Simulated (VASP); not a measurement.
Method: MS2 meta-GGA, VASP's PBE PAW potentials (set 64) (plane waves; VASP).

A VASP calculation is set up with these files.

KPOINTS:
```
K-points
0
G
6 6 3
0 0 0
```

### INCAR
```
SYSTEM = PbI2
PREC = Accurate
ENCUT = 520
EDIFF = 1E-7
NELM = 100
ALGO = Normal
LREAL = .FALSE.
LASPH = .TRUE.
ISMEAR = 0
SIGMA = 0.05
METAGGA = MS2
LMIXTAU = .TRUE.
LMAXMIX = 4
LWAVE = .FALSE.
LCHARG = .FALSE.
ISIF = 4
IBRION = 2
NSW = 30
EDIFFG = -0.01
```

### POSCAR
```
PbI2
1.0
  2.2762882054  -3.9426469854   0.0000000000
  2.2762882054   3.9426469854   0.0000000000
  0.0000000000   0.0000000000   7.2799383954
Pb I
1 2
Cartesian
  0.0000000000   0.0000000000   0.0000000000
  2.2762882054   1.3142182902   1.8354020779
  2.2762882054  -1.3142182902   5.4445363175
```

POTCAR, in this order: Pb_d I (PBE.64 set). Program: vasp_std.

### Question
Estimate the energy per atom (σ→0).

### Answer

| Item | Value |
|---|---|
| energy per atom (σ→0) | 6.860 eV/atom |

### OSZICAR
```
...
DAV:   9     0.205788195035E+02    0.64079E-05   -0.26629E-06   612   0.213E-02    0.293E-03
DAV:  10     0.205788144445E+02   -0.50590E-05   -0.73954E-07   632   0.106E-02    0.427E-04
DAV:  11     0.205788155118E+02    0.10674E-05   -0.91108E-08   520   0.380E-03    0.178E-04
DAV:  12     0.205788150691E+02   -0.44270E-06   -0.11000E-08   312   0.134E-03    0.180E-04
DAV:  13     0.205788154228E+02    0.35362E-06   -0.29218E-09   306   0.793E-04    0.151E-04
DAV:  14     0.205788152595E+02   -0.16323E-06   -0.74224E-10   306   0.386E-04    0.892E-05
DAV:  15     0.205788153088E+02    0.49279E-07   -0.24118E-10   306   0.233E-04
   6 F= 0.20578815E+02 E0= 0.20578815E+02  d E =-.499519E-03
```

The compound is PbI2 in the 1T layered structure. This cell is one point of a volume scan, at 0.97 of the reference volume. Symmetry was kept, so distortions that lower it aren't found. VASP counts the energy from the reference atoms of the potentials, which were made with PBE and not MS2. Its positive sign therefore doesn't mean that the crystal is unbound, and it isn't a cohesive or formation energy.
